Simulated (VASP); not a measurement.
Input:

```xyz
5
Lattice="3.9900 0.0000 0.0000 0.0000 3.9900 0.0000 0.0000 0.0000 3.9900" Properties=species:S:1:pos:R:3 pbc="T T T"
K      0.0000     0.0000     0.0000
Ta     1.9950     1.9950     1.9950
O      1.9950     0.0000     1.9950
O      0.0000     1.9950     1.9950
O      1.9950     1.9950     0.0000
```

These are PBEsol GGA, VASP's PBE PAW potentials (set 64) (plane waves; VASP 6.6.1) values and carry that method's errors. Numerical set-up: 600 eV cut-off, 8×8×8 Γ-centred mesh, Gaussian smearing of 0.050 eV, potentials K_sv Ta_pv O.

Unless said otherwise, spin-orbit coupling is left out, though it shifts the bands of the heavy elements here.

Each row applies one change to this cell, which has a set lattice constant of 3.99 Å and keeps the small stress of the first row; at a fixed cut-off the stress holds a Pulay part, so it need not integrate to ΔE exactly. Stress is in GPa, positive when the cell is compressed; gaps are those on the k-mesh, and 0.00 means metallic.

| change | ΔE (meV/atom) | σxx | σyy | σzz | largest shear component, with its sign (GPa) | largest force (eV/Å) | gap (eV) |
|---|---|---|---|---|---|---|---|
| none | 0.0 | -0.13 | -0.13 | -0.13 | 0.00 | 0.000 | 2.08 |
| isotropic strain of +0.5 % | 1.6 | -3.08 | -3.08 | -3.08 | 0.00 | 0.000 | 2.05 |
| isotropic strain of -0.5 % | 2.1 | 3.04 | 3.04 | 3.04 | 0.00 | 0.000 | 2.11 |
| isotropic strain of +1.0 % | 6.6 | -5.82 | -5.82 | -5.82 | 0.00 | 0.000 | 2.02 |
| isotropic strain of -1.0 % | 8.0 | 6.44 | 6.44 | 6.44 | 0.00 | 0.000 | 2.14 |
| isotropic strain of +1.5 % | 14.8 | -8.35 | -8.35 | -8.35 | 0.00 | 0.000 | 1.99 |
| isotropic strain of -1.5 % | 17.9 | 10.09 | 10.09 | 10.09 | 0.00 | 0.000 | 2.17 |
| isotropic strain of +2.0 % | 26.2 | -10.71 | -10.71 | -10.71 | 0.00 | 0.000 | 1.96 |
| isotropic strain of -2.0 % | 32.1 | 14.00 | 14.00 | 14.00 | 0.00 | 0.000 | 2.20 |
| isotropic strain of +2.5 % | 40.5 | -12.88 | -12.88 | -12.88 | 0.00 | 0.000 | 1.93 |
| isotropic strain of -2.5 % | 50.8 | 18.20 | 18.20 | 18.20 | 0.00 | 0.000 | 2.23 |
| isotropic strain of +3.0 % | 57.6 | -14.89 | -14.89 | -14.89 | 0.00 | 0.000 | 1.89 |
| isotropic strain of -3.0 % | 74.2 | 22.69 | 22.69 | 22.69 | 0.00 | 0.000 | 2.26 |

Failed runs are left out, and for metals the shear rows, which the mesh's noise covers.

The compound is KTaO3 in the cubic perovskite structure. The cell was not relaxed at this level. In every row symmetry holds the ions on their cubic sites, so the forces vanish; polar distortions, which expansion favours in KTaO3, were not tried.
